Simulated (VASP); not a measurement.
Runs of VASP 6.6.1 on OsO. The structure is hexagonal, space group P6/mmm (No. 191). Conventional cell: a = 3.321 Å, b = 3.321 Å, c = 4.659 Å, α = 90.00°, β = 90.00°, γ = 120.00°. Os (site symmetry 6/mmm) has 2 O at 2.33 Å as nearest neighbours. O (site symmetry 6/mmm) is surrounded by 2 Os at 2.33 Å. The cell was built by a generator and needn't be a form met in nature.

```csv
task,level,potentials or basis,cell,k mesh,cutoff (eV),smearing,grid for exact exchange (PRECFOCK),other keys,mesh quality,gap on the mesh (eV),pressure (GPa),relaxed volume (Å³/atom)
single point,PBE,"VASP PAW PBE potentials, release 64 (Os, O)",as given,9 × 9 × 6,520,fermi-dirac 0.05 eV,-,-,not flagged,none,-40.1,-
single point,LDA,"VASP PAW LDA potentials, release 64 (Os_sv_GW, O_GW)",as given,9 × 9 × 6,600,gaussian 0.1 eV,-,-,not flagged,none,-45.9,-
density of states,HSEsol+D4,"VASP PAW PBE potentials, release 64 (Os, O)",as given,5 × 5 × 3,520,tetrahedron,Normal,LASPH = no; ALGO = Normal,coarse,none,-47.6,-
relaxation of cell and atoms,PBE,"VASP PAW PBE potentials, release 64 (Os, O)",relaxed,9 × 9 × 6,600,gaussian 0.05 eV,-,-,not flagged,none,-0.1,(a)
relaxation of cell and atoms,LDA,"VASP PAW LDA potentials, release 64 (Os, O)",relaxed,9 × 9 × 6,600,gaussian 0.05 eV,-,-,not flagged,none,0.1,11.82
```

Alike in all rows: no spin polarisation.

Question: Fill in the values left out.

Answer: (a) 12.48.

Caveats: some runs use coarse meshes; the pressure on the cell as given is tens of GPa (some runs); the volume moved by over 15 % at a fixed basis, so the end points are rough (some runs); the PAW data sets were made with another functional, which shifts forces and pressure a little (some runs); pairwise dispersion overbinds metals, which lowers pressure and volume (some runs); tetrahedron occupations give inexact forces and stress in metals (some runs).

A k mesh can miss the band edges, and the runs leave out spin-orbit coupling on Os.

A gap of «none» marks a metal or a gap under the smearing width.

The runs don't all hold the same shells in valence.

Time and hardware: 5 timed runs behind this (inputs of 2 atoms) needed 20 s to 20 min of wall time each (median 2.5 min), on one MPI rank of Intel Xeon 6975P-C (Granite Rapids). Of these: PBE single point, 20 s; LDA single point, 40 s; PBE cell relaxation, 2.5 min; LDA cell relaxation, 2.5 min. Launch command of the longest: `mpirun -np 1 vasp_std > vasp.out`. This isn't a like-for-like benchmark. The hosts were shared, so the times are rough.
